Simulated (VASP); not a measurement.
OSZICAR of a VASP run on Hf₃N₄ (space group I-43d):

**OSZICAR**
```
       N       E                     dE             d eps       ncg     rms          rms(c)
DAV:   1     0.505949427326E+03    0.50595E+03   -0.48228E+04  1680   0.137E+03
DAV:   2    -0.140498608473E+03   -0.64645E+03   -0.62705E+03  2144   0.377E+02
DAV:   3    -0.174496194111E+03   -0.33998E+02   -0.33791E+02  2024   0.757E+01
DAV:   4    -0.174990102626E+03   -0.49391E+00   -0.49267E+00  1976   0.101E+01
DAV:   5    -0.175000391565E+03   -0.10289E-01   -0.10280E-01  1976   0.119E+00    0.132E+02
DAV:   6    -0.149157101345E+03    0.25843E+02   -0.15747E+02  1812   0.385E+01    0.110E+02
DAV:   7    -0.148717362962E+03    0.43974E+00   -0.99598E+00  1952   0.129E+01    0.645E+01
DAV:   8    -0.148640467049E+03    0.76896E-01   -0.59584E-01  1908   0.380E+00    0.152E+01
DAV:   9    -0.148597254564E+03    0.43212E-01   -0.25424E-01  2000   0.183E+00    0.562E+00
DAV:  10    -0.148594149645E+03    0.31049E-02   -0.21315E-02  1912   0.617E-01    0.217E-01
DAV:  11    -0.148594205588E+03   -0.55942E-04   -0.10584E-03  1984   0.149E-01    0.158E-01
DAV:  12    -0.148594200676E+03    0.49113E-05   -0.19822E-05  2044   0.218E-02    0.174E-02
DAV:  13    -0.148594201630E+03   -0.95320E-06   -0.14840E-06  1280   0.632E-03
   1 F= -.15045032E+03 E0= -.15045032E+03  d E =-.150450E+03
       N       E                     dE             d eps       ncg     rms          rms(c)
DAV:   1    -0.148693217796E+03   -0.99017E-01   -0.67393E+00  1680   0.128E+01    0.119E+01
DAV:   2    -0.148565588133E+03    0.12763E+00   -0.54723E-01  1784   0.303E+00    0.275E+00
DAV:   3    -0.148519639532E+03    0.45949E-01   -0.48978E-02  1764   0.107E+00    0.146E+00
DAV:   4    -0.148510880645E+03    0.87589E-02   -0.25236E-02  1868   0.719E-01    0.122E+00
DAV:   5    -0.148510750179E+03    0.13047E-03   -0.14478E-03  2112   0.152E-01    0.847E-01
DAV:   6    -0.148510643730E+03    0.10645E-03   -0.65648E-04  1820   0.114E-01    0.148E-01
DAV:   7    -0.148510595486E+03    0.48244E-04   -0.21632E-04  1808   0.612E-02    0.599E-02
DAV:   8    -0.148510593959E+03    0.15271E-05   -0.13409E-05  2024   0.157E-02    0.510E-02
DAV:   9    -0.148510596152E+03   -0.21924E-05   -0.58113E-06  1548   0.947E-03    0.602E-02
DAV:  10    -0.148510594659E+03    0.14929E-05   -0.25120E-06  1264   0.579E-03    0.837E-03
DAV:  11    -0.148510594723E+03   -0.64065E-07   -0.23798E-07  1004   0.196E-03
   2 F= -.15041564E+03 E0= -.15041564E+03  d E =0.346810E-01
       N       E                     dE             d eps       ncg     rms          rms(c)
DAV:   1    -0.148672395388E+03   -0.16180E+00   -0.30378E+00  1680   0.859E+00    0.783E+00
DAV:   2    -0.148613962270E+03    0.58433E-01   -0.23568E-01  1768   0.201E+00    0.183E+00
DAV:   3    -0.148593448011E+03    0.20514E-01   -0.22502E-02  1748   0.734E-01    0.967E-01
DAV:   4    -0.148589746466E+03    0.37015E-02   -0.11000E-02  1852   0.476E-01    0.847E-01
DAV:   5    -0.148589754954E+03   -0.84875E-05   -0.11136E-03  2092   0.121E-01    0.304E-01
DAV:   6    -0.148589812118E+03   -0.57165E-04   -0.15441E-03  1840   0.141E-01    0.136E-01
DAV:   7    -0.148589697244E+03    0.11487E-03   -0.78874E-04  1804   0.917E-02    0.189E-02
DAV:   8    -0.148589695138E+03    0.21063E-05   -0.29823E-05  1880   0.210E-02    0.220E-02
DAV:   9    -0.148589695146E+03   -0.82327E-08   -0.84974E-07  1204   0.388E-03
   3 F= -.15046190E+03 E0= -.15046190E+03  d E =-.115815E-01
       N       E                     dE             d eps       ncg     rms          rms(c)
DAV:   1    -0.148590022101E+03   -0.32696E-03   -0.28966E-04  1736   0.843E-02    0.718E-02
DAV:   2    -0.148590016572E+03    0.55294E-05   -0.24252E-05  1880   0.202E-02    0.169E-02
DAV:   3    -0.148590014622E+03    0.19494E-05   -0.18558E-06  1120   0.705E-03    0.764E-03
DAV:   4    -0.148590014435E+03    0.18677E-06   -0.17474E-06   984   0.605E-03
   4 F= -.15046190E+03 E0= -.15046190E+03  d E =-.115782E-01
       N       E                     dE             d eps       ncg     rms          rms(c)
DAV:   1    -0.148591268036E+03   -0.12534E-02   -0.11809E-01  1704   0.134E+00    0.182E-01
DAV:   2    -0.148591394647E+03   -0.12661E-03   -0.20661E-03  2032   0.156E-01    0.151E-01
DAV:   3    -0.148591360676E+03    0.33971E-04   -0.48898E-05  2060   0.315E-02    0.896E-02
DAV:   4    -0.148591344292E+03    0.16383E-04   -0.72799E-05  1888   0.391E-02    0.142E-02
DAV:   5    -0.148591345493E+03   -0.12006E-05   -0.12690E-05  1864   0.145E-02    0.140E-02
DAV:   6    -0.148591345757E+03   -0.26441E-06   -0.37457E-07  1020   0.308E-03
   5 F= -.15046254E+03 E0= -.15046254E+03  d E =-.642443E-03
       N       E                     dE             d eps       ncg     rms          rms(c)
DAV:   1    -0.148593817057E+03   -0.24716E-02   -0.10633E+00  1680   0.404E+00    0.548E-01
DAV:   2    -0.148594971424E+03   -0.11544E-02   -0.18794E-02  2032   0.472E-01    0.457E-01
DAV:   3    -0.148594670629E+03    0.30080E-03   -0.44278E-04  2072   0.946E-02    0.272E-01
DAV:   4    -0.148594523677E+03    0.14695E-03   -0.65876E-04  1896   0.118E-01    0.426E-02
DAV:   5    -0.148594531753E+03   -0.80765E-05   -0.11599E-04  1980   0.437E-02    0.422E-02
DAV:   6    -0.148594531335E+03    0.41862E-06   -0.35592E-06  1664   0.851E-03
   6 F= -.15046366E+03 E0= -.15046366E+03  d E =-.176240E-02
       N       E                     dE             d eps       ncg     rms          rms(c)
DAV:   1    -0.148595419096E+03   -0.88734E-03   -0.20837E-01  1688   0.179E+00    0.246E-01
DAV:   2    -0.148595648682E+03   -0.22959E-03   -0.37079E-03  2040   0.210E-01    0.203E-01
DAV:   3    -0.148595588165E+03    0.60516E-04   -0.84823E-05  2056   0.417E-02    0.120E-01
DAV:   4    -0.148595559513E+03    0.28652E-04   -0.12873E-04  1896   0.519E-02    0.188E-02
DAV:   5    -0.148595561443E+03   -0.19299E-05   -0.22494E-05  1980   0.193E-02    0.183E-02
DAV:   6    -0.148595561669E+03   -0.22627E-06   -0.59166E-07  1040   0.370E-03
   7 F= -.15046378E+03 E0= -.15046378E+03  d E =-.187975E-02
```

**Question.** Which electronic solver shows in the log?

**Answer.** It is blocked Davidson (ALGO = Normal, or the opening steps of other solvers). The INCAR had ALGO = Normal.

**Question.** Can the final energy be trusted as converged?

**Answer.** Self-consistency was reached. It stopped with EDIFF = 1E-6, NELM = 100, NSW = 50 and EDIFFG = -0.01 after 7 ionic steps (PBE GGA, plane waves, VASP's PBE PAW potentials (set 64)). At this cut-off the stress carries a Pulay error, which pulls relaxed volumes low.

The structure comes from a computed database's Hf3N4 entry. This run relaxes it under an external pressure of -2 GPa. Symmetry was kept, so distortions that lower it aren't found. The run is one of a series of settings (EDIFFG = -0.01, IBRION = 2, ISIF = 3, NSW = 50, PSTRESS = -20 against the base run), some of them coarse on purpose.
